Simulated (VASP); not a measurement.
# Eu2Te3 (P-3m1) in VASP: single point with PBE+U

Aim: the single point of Eu2Te3 with PBE+U.

Program: VASP 6.6.1. These are calculated values, not measurements. Logs are shortened: lines on timing, memory, paths and dates and some standing lists are left out, and cuts for length are marked.

## Step 1: The cell of the first run

The structure is trigonal, space group P-3m1 (No. 164). The conventional cell has a = 5.662 Å, b = 5.662 Å, c = 6.654 Å, α = 90.00°, β = 90.00°, γ = 120.00°. Within 4.4 Å of Eu (site symmetry 3m) lie 8 Te at 3.28 to 3.56 Å and 3 Eu at 4.31 Å. Within 4.7 Å of Te (site symmetry -3m) lie 6 Eu at 3.56 Å and 6 Te at 3.81 Å. Within 4.3 Å of Te (site symmetry 3m) lie 5 Eu at 3.28 to 3.37 Å and 6 Te at 3.81 to 4.26 Å.

## Step 2: Single point, PBE+U, collinear spin, antiferromagnetic start

Input file INCAR:

```
SYSTEM = Eu2Te3
  ALGO = Normal
  EDIFF = 1E-6
  ENCUT = 520
  GGA = PE
  ISIF = 2
  ISMEAR = -1
  ISPIN = 2
  LASPH = .True.
  LCHARG = .False.
  LDAU = .True.
  LDAUJ = 0 0
  LDAUL = 3 -1
  LDAUPRINT = 1
  LDAUTYPE = 2
  LDAUU = 6 0
  LMAXMIX = 6
  LORBIT = 11
  LREAL = .False.
  LWAVE = .False.
  MAGMOM = 7 -7 0 0 0
  NBANDS = 38
  NELM = 150
  PREC = Accurate
  SIGMA = 0.1
```

Input file KPOINTS:

```
k-points
0
Gamma
  6 6 6
  0 0 0
```

Input file POSCAR:

```
Eu2Te3
1.0
    5.6615247900      0.0000000000      0.0000000000
   -2.8307624000      4.9030242900      0.0000000000
    0.0000000000      0.0000000000      6.6535380700
Eu Te
2 3
Direct
    0.6666666700      0.3333333300      0.7884106300
    0.3333333300      0.6666666700      0.2115893700
    0.0000000000      0.0000000000      0.0000000000
    0.6666666700      0.3333333300      0.2947758900
    0.3333333300      0.6666666700      0.7052241100
```

Potentials or basis: VASP PAW PBE potentials, release 64 (Eu, Te).

Launch:

```
cat potpaw_PBE.64/Eu/POTCAR potpaw_PBE.64/Te/POTCAR > POTCAR
mpirun -np 1 vasp_std > vasp.out
```

OUTCAR:

```text
SYSTEM = Eu2Te3
   EDIFF = 1E-6
   ENCUT = 520
   GGA = PE
   ISIF = 2
   ISMEAR = -1
   ISPIN = 2
   LASPH = .True.
   LORBIT = 11
   LREAL = .False.
   NELM = 150
   PREC = Accurate

 ion  position               nearest neighbor table
   1  0.667  0.333  0.788-   4 3.28   5 3.32   5 3.32   5 3.32   4 3.37   3 3.56   3 3.56   3 3.56

   2  0.333  0.667  0.212-   5 3.28   4 3.32   4 3.32   4 3.32   5 3.37   3 3.56   3 3.56   3 3.56

   3  0.000  0.000  0.000-   1 3.56   2 3.56   1 3.56   2 3.56   1 3.56   2 3.56
   4  0.667  0.333  0.295-   1 3.28   2 3.32   2 3.32   2 3.32   1 3.37
   5  0.333  0.667  0.705-   2 3.28   1 3.32   1 3.32   1 3.32   2 3.37

  LATTYP: Found a hexagonal cell.
 ALAT       =     5.6615247900
 C/A-ratio  =     1.1752201601

  Lattice vectors:

 A1 = (   5.6615247900,   0.0000000000,   0.0000000000)
 A2 = (  -2.8307624000,   4.9030242900,   0.0000000000)
 A3 = (   0.0000000000,   0.0000000000,   6.6535380700)

Analysis of symmetry for initial positions (statically):
=====================================================================
 Subroutine PRICEL returns:
 Original cell was already a primitive cell.

 Routine SETGRP: Setting up the symmetry group for a
 hexagonal supercell.

 Subroutine GETGRP returns: Found 12 space group operations
 (whereof 12 operations were pure point group operations)
 out of a pool of 24 trial point group operations.

The static configuration has the point symmetry D_3d.

Analysis of symmetry for dynamics (positions and initial velocities):
=====================================================================
 Subroutine PRICEL returns:
 Original cell was already a primitive cell.

 Routine SETGRP: Setting up the symmetry group for a
 hexagonal supercell.

 Subroutine GETGRP returns: Found 12 space group operations
 (whereof 12 operations were pure point group operations)
 out of a pool of 24 trial point group operations.

The dynamic configuration has the point symmetry D_3d.

Analysis of structural, dynamic, and magnetic symmetry:
=====================================================================
 Subroutine PRICEL returns:
 Original cell was already a primitive cell.

 Routine SETGRP: Setting up the symmetry group for a
 hexagonal supercell.

 Subroutine GETGRP returns: Found 12 space group operations
 (whereof 12 operations were pure point group operations)
 out of a pool of 24 trial point group operations.

The overall configuration has the point symmetry D_3d.

 Subroutine INISYM returns: Found 12 space group operations
 (whereof 12 operations are pure point group operations),
 and found     1 'primitive' translations

----------------------------------------------------------------------------------------

[... 183 lines left out ...]

 onsite density matrix

spin component  1

  0.0016  0.0000 -0.0000  0.0006  0.0000 -0.0000 -0.0000
  0.0000  0.0005  0.0000  0.0000  0.0001 -0.0000 -0.0000
 -0.0000  0.0000  0.0007 -0.0000 -0.0000  0.0001 -0.0000
  0.0006  0.0000 -0.0000  0.0018  0.0000 -0.0000 -0.0000
  0.0000  0.0001 -0.0000  0.0000  0.0007 -0.0000 -0.0000
 -0.0000 -0.0000  0.0001 -0.0000 -0.0000  0.0005 -0.0000
 -0.0000 -0.0000 -0.0000 -0.0000 -0.0000 -0.0000  0.0005

spin component  2

  0.9421 -0.0000 -0.0000 -0.0281  0.0000  0.0000  0.0000
 -0.0000  0.9779 -0.0000  0.0000 -0.0019  0.0000  0.0000
 -0.0000 -0.0000  0.9776  0.0000 -0.0000 -0.0019 -0.0000
 -0.0281  0.0000  0.0000  0.9538 -0.0000 -0.0000  0.0000
  0.0000 -0.0019 -0.0000 -0.0000  0.9776  0.0000 -0.0000
  0.0000  0.0000 -0.0019 -0.0000  0.0000  0.9779  0.0000
  0.0000  0.0000 -0.0000  0.0000 -0.0000  0.0000  0.9804

 occupancies and eigenvectors

  o =  0.0005  v = -0.0000  0.0000 -0.0000 -0.0000 -0.0000  0.0000 -1.0000  0.0000  0.0000  0.0000  0.0000  0.0000  0.0000  0.0000      0.0000  0.0000  0.0000  0.0000  0.0000  0.0000  0.0000  0.0000  0.0000  0.0000  0.0000  0.0000  0.0000  0.0000
  o =  0.0005  v =  0.0000  0.5197 -0.2462 -0.0000 -0.1594  0.8024  0.0000  0.0000  0.0000  0.0000  0.0000  0.0000  0.0000  0.0000      0.0000  0.0000  0.0000  0.0000  0.0000  0.0000  0.0000  0.0000  0.0000  0.0000  0.0000  0.0000  0.0000  0.0000
  o =  0.0005  v =  0.0000  0.8024  0.1594 -0.0000 -0.2462 -0.5197 -0.0000  0.0000  0.0000  0.0000  0.0000  0.0000  0.0000  0.0000      0.0000  0.0000  0.0000  0.0000  0.0000  0.0000  0.0000  0.0000  0.0000  0.0000  0.0000  0.0000  0.0000  0.0000
  o =  0.0007  v = -0.0000  0.1583  0.8048 -0.0000  0.5161  0.2469 -0.0000  0.0000  0.0000  0.0000  0.0000  0.0000  0.0000  0.0000      0.0000  0.0000  0.0000  0.0000  0.0000  0.0000  0.0000  0.0000  0.0000  0.0000  0.0000  0.0000  0.0000  0.0000
  o =  0.0007  v = -0.0000  0.2469 -0.5161 -0.0000  0.8048 -0.1583  0.0000  0.0000  0.0000  0.0000  0.0000  0.0000  0.0000  0.0000      0.0000  0.0000  0.0000  0.0000  0.0000  0.0000  0.0000  0.0000  0.0000  0.0000  0.0000  0.0000  0.0000  0.0000
  o =  0.0011  v = -0.7596  0.0000  0.0000  0.6504 -0.0000 -0.0000  0.0000  0.0000  0.0000  0.0000  0.0000  0.0000  0.0000  0.0000      0.0000  0.0000  0.0000  0.0000  0.0000  0.0000  0.0000  0.0000  0.0000  0.0000  0.0000  0.0000  0.0000  0.0000
  o =  0.0023  v = -0.6504 -0.0000  0.0000 -0.7596 -0.0000  0.0000  0.0000  0.0000  0.0000  0.0000  0.0000  0.0000  0.0000  0.0000      0.0000  0.0000  0.0000  0.0000  0.0000  0.0000  0.0000  0.0000  0.0000  0.0000  0.0000  0.0000  0.0000  0.0000
  o =  0.9193  v =  0.0000  0.0000  0.0000  0.0000  0.0000  0.0000  0.0000  0.7758 -0.0000  0.0000  0.6310 -0.0000  0.0000 -0.0000      0.0000  0.0000  0.0000  0.0000  0.0000  0.0000  0.0000  0.0000  0.0000  0.0000  0.0000  0.0000  0.0000  0.0000
  o =  0.9758  v =  0.0000  0.0000  0.0000  0.0000  0.0000  0.0000  0.0000 -0.0000 -0.3697 -0.6135  0.0000 -0.3934 -0.5764 -0.0000      0.0000  0.0000  0.0000  0.0000  0.0000  0.0000  0.0000  0.0000  0.0000  0.0000  0.0000  0.0000  0.0000  0.0000
  o =  0.9758  v =  0.0000  0.0000  0.0000  0.0000  0.0000  0.0000  0.0000 -0.0000 -0.5764  0.3934  0.0000 -0.6135  0.3697  0.0000      0.0000  0.0000  0.0000  0.0000  0.0000  0.0000  0.0000  0.0000  0.0000  0.0000  0.0000  0.0000  0.0000  0.0000
  o =  0.9767  v =  0.0000  0.0000  0.0000  0.0000  0.0000  0.0000  0.0000  0.6310 -0.0000  0.0000 -0.7758 -0.0000  0.0000 -0.0000      0.0000  0.0000  0.0000  0.0000  0.0000  0.0000  0.0000  0.0000  0.0000  0.0000  0.0000  0.0000  0.0000  0.0000
  o =  0.9797  v =  0.0000  0.0000  0.0000  0.0000  0.0000  0.0000  0.0000  0.0000 -0.3934  0.5764 -0.0000  0.3697 -0.6135  0.0000      0.0000  0.0000  0.0000  0.0000  0.0000  0.0000  0.0000  0.0000  0.0000  0.0000  0.0000  0.0000  0.0000  0.0000
  o =  0.9797  v =  0.0000  0.0000  0.0000  0.0000  0.0000  0.0000  0.0000  0.0000 -0.6135 -0.3697 -0.0000  0.5764  0.3934 -0.0000      0.0000  0.0000  0.0000  0.0000  0.0000  0.0000  0.0000  0.0000  0.0000  0.0000  0.0000  0.0000  0.0000  0.0000
  o =  0.9804  v =  0.0000  0.0000  0.0000  0.0000  0.0000  0.0000  0.0000  0.0000  0.0000 -0.0000  0.0000 -0.0000  0.0000  1.0000      0.0000  0.0000  0.0000  0.0000  0.0000  0.0000  0.0000  0.0000  0.0000  0.0000  0.0000  0.0000  0.0000  0.0000

 number of electron      51.9999983 magnetization       0.0000000

 Free energy of the ion-electron system (eV)
  ---------------------------------------------------
  ext. energy  EPLUGINS =         0.00000000
  ---------------------------------------------------
  free energy    TOTEN  =       -36.52204321 eV

  energy without entropy =      -36.33966081  energy(sigma->0) =      -36.43085201

 E-fermi :   3.2521     XC(G=0):  -8.7780

 val. band max:        3.2510861601   @ k =  -0.1667   0.5000   0.1667
 cond. band min:       3.3036851793   @ k =   0.3333   0.3333   0.3333
 fundamental gap:      0.0525990192
 Fermi energy:         3.2520975465

 spin component 1

 k-point     1 :       0.0000    0.0000    0.0000
  band No.  band energies     occupation
      1     -36.7546      1.00000
      2     -33.6207      1.00000
      3     -15.6771      1.00000
      4     -15.6745      1.00000
      5     -15.6745      1.00000
      6     -13.4363      1.00000
[... 1961 lines left out ...]
     37       9.2061      0.00000
     38       9.4573      0.00000

 [... further k-points ...]

------------------------ aborting loop because EDIFF is reached ----------------------------------------

  FORCE on cell =-STRESS in cart. coord.  units (eV):
  Direction    XX          YY          ZZ          XY          YZ          ZX
  --------------------------------------------------------------------------------------
  -------------------------------------------------------------------------------------
  Total       -0.0395594     -0.0395594      0.0891479      0.0000000      0.0000000     -0.0000000
  in kB       -0.3431709     -0.3431709      0.7733420      0.0000000      0.0000000     -0.0000000
  external PRESSURE =       0.0290001 kB  Pullay stress =       0.0000000 kB

 VOLUME and BASIS-vectors are now :
 -----------------------------------------------------------------------------
  energy-cutoff  :      520.00
  volume of cell :      184.69
      direct lattice vectors                 reciprocal lattice vectors
     5.661524790  0.000000000  0.000000000     0.176630861  0.101977876  0.000000000
    -2.830762400  4.903024290  0.000000000     0.000000000  0.203955751  0.000000000
     0.000000000  0.000000000  6.653538070     0.000000000  0.000000000  0.150295976

 POSITION                                       TOTAL-FORCE (eV/Angst)
 -----------------------------------------------------------------------------------
      2.83076      1.63434      5.24572         0.000000      0.000000      0.001096
     -0.00000      3.26868      1.40782        -0.000000      0.000000     -0.001096
      0.00000      0.00000      0.00000         0.000000      0.000000      0.000000
      2.83076      1.63434      1.96130        -0.000000      0.000000      0.005180
     -0.00000      3.26868      4.69224         0.000000      0.000000     -0.005180
 -----------------------------------------------------------------------------------
    total drift:                                0.000000     -0.000000      0.000000

  FREE ENERGIE OF THE ION-ELECTRON SYSTEM (eV)
  ---------------------------------------------------
  free  energy   TOTEN  =       -36.5220432066 eV

  energy  without entropy=      -36.3396608094  energy(sigma->0) =      -36.43085201

 total charge

# of ion       s       p       d       f       tot
--------------------------------------------------
    1        2.030   5.768   0.242   6.787  14.826
    2        2.030   5.768   0.242   6.787  14.826
    3        1.388   1.944   0.013   0.000   3.345
    4        1.366   2.040   0.012   0.000   3.418
    5        1.366   2.040   0.012   0.000   3.418
--------------------------------------------------
tot          8.181  17.559   0.522  13.573  39.834

 magnetization (x)

# of ion       s       p       d       f       tot
--------------------------------------------------
    1       -0.014  -0.118   0.048   6.774   6.691
    2        0.014   0.118  -0.048  -6.774  -6.691
    3        0.000   0.000   0.000   0.000   0.000
    4        0.001   0.016  -0.001   0.000   0.016
    5       -0.001  -0.016   0.001   0.000  -0.016
--------------------------------------------------
tot          0.000   0.000   0.000   0.000   0.000
```

Run time: 24 min. Hardware: 1 thread of Intel Xeon Platinum 8488C (Sapphire Rapids), shared host; peak memory 0.6 GiB.

Results:

```yaml
Free_energy: -36.5220 eV
Pressure: 0.0 GPa
Largest_force: 0.005 eV/Å
Band_gap_on_the_k_mesh: zero (filled and empty bands overlap)
Net_moment: 0.00 μB per cell
Site_moments: Eu +6.69, -6.69; Te +0.00, +0.02, -0.02 μB
Valence_electrons_inside_the_program's_atomic_spheres: Eu 14.83; Te 3.35, 3.42 (each value once)
```

Forces in eV/Å, atoms in the order of the input:
```
Eu   0.000  0.000  0.001
Eu   0.000  0.000 -0.001
Te   0.000  0.000  0.000
Te   0.000  0.000  0.005
Te   0.000  0.000 -0.005
```

Eigenvalues of the final occupation matrices:
| site | spin | trace | eigenvalues |
| --- | --- | --- | --- |
| site 1 f | 1 | 6.79 | 0.92 0.98 0.98 0.98 0.98 0.98 0.98 |
| site 1 f | 2 | 0.01 | 0.00 0.00 0.00 0.00 0.00 0.00 0.00 |
| site 2 f | 1 | 0.01 | 0.00 0.00 0.00 0.00 0.00 0.00 0.00 |
| site 2 f | 2 | 6.79 | 0.92 0.98 0.98 0.98 0.98 0.98 0.98 |

Caveat: the antiferromagnetic order is the one typed at the start, and another may lie lower; spin-orbit coupling is left out, which moves the levels of the heavy elements. The state reached can hang on the start; a lower one may exist.

The gap in the log of VASP goes by the Fermi energy; the results here count the filled bands.